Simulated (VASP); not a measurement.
Consider the following.

```
CELL_PARAMETERS angstrom
      4.91243     0.00000     0.00000
     -1.63748     4.63148     0.00000
      0.00000     0.00000    31.10336
ATOMIC_POSITIONS crystal
  Rb 0.75000 0.25000 0.30656
  Rb 0.25000 0.75000 0.43552
  Rb 0.75000 0.25000 0.56448
  Rb 0.25000 0.75000 0.69344
```

Method: PBE GGA, VASP's PBE PAW potentials (set 64) (plane waves; VASP 6.6.1). Numerical set-up: PREC = Normal, 400 eV cut-off, 6×6×1 Γ-centred mesh, first-order Methfessel-Paxton smearing of 0.10 eV, potentials Rb_sv.

### Question
Estimate the energy per atom (σ→0), band gap (on the k-mesh) with the smallest direct gap where there is one.

### Answer

```
Quantity                                                     Value
------------------------  ----------------------------------------
band gap (on the k-mesh)  none (metal, semimetal or under 0.01 eV)
energy per atom (σ→0)                               -0.873 eV/atom
```

The absolute energy has meaning only against runs of the same code, potentials and settings.

The cell is a thin slab with vacuum, built from Rb (bcc): (110) face.
